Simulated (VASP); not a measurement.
A convergence study with VASP on FePd (L1_0): one setting is varied, all else stays as given below, so the limit is that of these other settings. Each run relaxes cell and ions from the cell shown. The basis is that of the starting cell, so low cut-offs carry a Pulay error.

```yaml
crystal:
  lattice:
    - [2.72000, 0.00000, 0.00000]
    - [0.00000, 2.72000, 0.00000]
    - [0.00000, 0.00000, 3.72000]
  atoms:
    - { symbol: Fe, position: [0.00000, 0.00000, 0.00000], spin: 3.0 }
    - { symbol: Pd, position: [0.50000, 0.50000, 0.50000] }
```

Computed with PBE GGA, VASP's PBE PAW potentials (set 64) (plane waves; VASP). The tightest run used: 700 eV cut-off, 11×11×8 Γ-centred mesh, first-order Methfessel-Paxton smearing of 0.10 eV, potentials Fe Pd.

```csv
setting,relaxed volume (Å³/atom),E (eV/atom),moment (μB),plane waves
ENCUT = 200,11.495,-6.6364,0.000,188
ENCUT = 250,13.408,-6.7802,3.228,258
ENCUT = 300,13.795,-6.7953,3.256,335
```

Problem. These are the cheaper rows. Estimate the results at ENCUT = 700, and how far the last row shown lies from them.

Solution. 
```
quantity                  tightest run  last row shown is off by
------------------------  ------------  ------------------------
relaxed volume (Å³/atom)        13.818                    -0.023
E (eV/atom)                    -6.7887                   -0.0067
moment (μB)                      3.256                    -0.001
```

Left out are rungs that failed or repeat a setting and relaxations that didn't move; long series are thinned to 24 rows.

The compound is FePd in the L1_0 structure.
